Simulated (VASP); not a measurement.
Computed with PBEsol GGA with spin-orbit coupling, VASP's PBE PAW potentials (set 64) (plane waves; VASP 6.6.1).

Input for VASP

### INCAR
```
ISMEAR=0   # Gaussian
PREC=Accurate
SYSTEM=Se
MAGMOM=0 0 0 0 0 0 0 0 0 0 0 0 0 0 0 0 0 0
ALGO=Normal
SIGMA=0.05   # width (eV)
EDIFF=1E-6
GGA_COMPAT=.FALSE.
LREAL=.FALSE.
LSORBIT=.TRUE.
ENCUT=400   # plane-wave cut-off (eV)
LASPH=.TRUE.   # aspherical one-centre terms
GGA=PS
LWAVE=.FALSE.
LMAXMIX=4   # l cut-off of mixed one-centre charges
LCHARG=.FALSE.
NELM=100
```

File KPOINTS_OPT:
```
k-points along high-symmetry lines
10
Line-mode
Reciprocal
  0.000000   0.000000   0.000000 ! GAMMA
  0.500000   0.000000   0.000000 ! L

  0.500000   0.000000   0.000000 ! L
  0.500000  -0.500000   0.500000 ! T

  0.500000  -0.500000   0.500000 ! T
  0.207350  -0.792650   0.207350 ! P_0

  0.207350   0.207350   0.207350 ! P_2
  0.000000   0.000000   0.000000 ! GAMMA

  0.000000   0.000000   0.000000 ! GAMMA
  0.500000  -0.500000   0.000000 ! F
```

File KPOINTS:
```
Automatic mesh
0
Gamma
5 5 5
0 0 0
```

### POSCAR
```
Se
1
    5.3540536481     3.0911645991     1.5319361334
   -5.3540542090     3.0911636275     1.5319361334
    0.0000005609    -6.1823291221     1.5319360309
Se
6
Direct
  0.8330701241   0.6986791454   0.0920380858
  0.1669298759   0.3013208546   0.9079619142
  0.0920380857   0.8330701240   0.6986791452
  0.9079619143   0.1669298760   0.3013208548
  0.6986791453   0.0920380857   0.8330701240
  0.3013208547   0.9079619143   0.1669298760
```

POTCAR, in this order: Se (PBE.64 set). Program: vasp_ncl.

Task: What will the output report for the number of irreducible k-points (NKPTS), number of bands (NBANDS), largest plane-wave count, number of space-group operations, FFT grid (NGX, NGY, NGZ)?

Result: 
```
Quantity                                      Result
--------------------------------------  ------------
number of irreducible k-points (NKPTS)            23
number of bands (NBANDS)                          44
largest plane-wave count                        5590
number of space-group operations                   6
FFT grid (NGX, NGY, NGZ)                42 × 42 × 42
```

The structure comes from a computed database's Se entry (R-3); how it stands against other phases isn't given here. It was relaxed first, which changed the volume by -15 %.
